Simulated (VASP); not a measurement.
OSZICAR of a VASP run on TlCl (CsCl type):

File OSZICAR:
```
       N       E                     dE             d eps       ncg     rms          rms(c)
DAV:   1     0.100834336284E+03    0.10083E+03   -0.10743E+04  1656   0.131E+03
DAV:   2    -0.210607542318E+01   -0.10294E+03   -0.99655E+02  1994   0.279E+02
DAV:   3    -0.483758856780E+01   -0.27315E+01   -0.27255E+01  1844   0.429E+01
DAV:   4    -0.485279931659E+01   -0.15211E-01   -0.15210E-01  1874   0.372E+00
DAV:   5    -0.485295571667E+01   -0.15640E-03   -0.15640E-03  1844   0.356E-01    0.133E+01
DAV:   6    -0.470796737078E+01    0.14499E+00   -0.29634E-01  1676   0.522E+00    0.806E+00
DAV:   7    -0.470050890842E+01    0.74585E-02   -0.97467E-02  1820   0.260E+00    0.182E+00
DAV:   8    -0.469799958062E+01    0.25093E-02   -0.16903E-02  1676   0.125E+00    0.162E-01
DAV:   9    -0.469804092995E+01   -0.41349E-04   -0.82518E-04  1754   0.263E-01    0.674E-02
DAV:  10    -0.469803098768E+01    0.99423E-05   -0.10070E-04  1768   0.108E-01    0.247E-02
DAV:  11    -0.469803033793E+01    0.64975E-06   -0.13256E-05  1706   0.318E-02    0.100E-02
DAV:  12    -0.469802994663E+01    0.39130E-06   -0.17997E-06   952   0.144E-02
   1 F= 0.47588579E+01 E0= 0.47589548E+01  d E =0.475886E+01
       N       E                     dE             d eps       ncg     rms          rms(c)
DAV:   1    -0.462669083753E+01    0.71340E-01   -0.26292E-01  1586   0.532E+00    0.706E-01
DAV:   2    -0.461503147163E+01    0.11659E-01   -0.21755E-02  1574   0.160E+00    0.305E-01
DAV:   3    -0.461315000201E+01    0.18815E-02   -0.67143E-03  1610   0.877E-01    0.210E-01
DAV:   4    -0.461314332419E+01    0.66778E-05   -0.20305E-04  1742   0.131E-01    0.523E-02
DAV:   5    -0.461314407018E+01   -0.74599E-06   -0.20993E-05  1820   0.574E-02    0.138E-02
DAV:   6    -0.461314476626E+01   -0.69608E-06   -0.13823E-06   982   0.104E-02
   2 F= 0.47595216E+01 E0= 0.47596553E+01  d E =0.663675E-03
       N       E                     dE             d eps       ncg     rms          rms(c)
DAV:   1    -0.467782242596E+01   -0.64678E-01   -0.12297E-01  1574   0.366E+00    0.479E-01
DAV:   2    -0.467241304310E+01    0.54094E-02   -0.10023E-02  1574   0.107E+00    0.210E-01
DAV:   3    -0.467152654596E+01    0.88650E-03   -0.31476E-03  1592   0.597E-01    0.148E-01
DAV:   4    -0.467151165754E+01    0.14888E-04   -0.93488E-05  1754   0.887E-02    0.373E-02
DAV:   5    -0.467150832972E+01    0.33278E-05   -0.10919E-05  1796   0.410E-02    0.875E-03
DAV:   6    -0.467150804993E+01    0.27979E-06   -0.62013E-07   818   0.712E-03
   3 F= 0.47586794E+01 E0= 0.47587825E+01  d E =-.178571E-03
```

Question: Which electronic solver shows in the log?

Answer: It is blocked Davidson (ALGO = Normal, or the opening steps of other solvers). The INCAR had ALGO = Normal.

Question: Can the final energy be trusted as converged?

Answer: The run converged. It stopped with EDIFF = 1E-6, NELM = 100, NSW = 40 and EDIFFG = -0.02 after 3 ionic steps (PBEsol GGA, plane waves, VASP's PBE PAW potentials (set 64)).

The compound is TlCl in the CsCl type structure. This run relaxes it under an external pressure of 45 GPa. Symmetry was kept, so distortions that lower it aren't found.
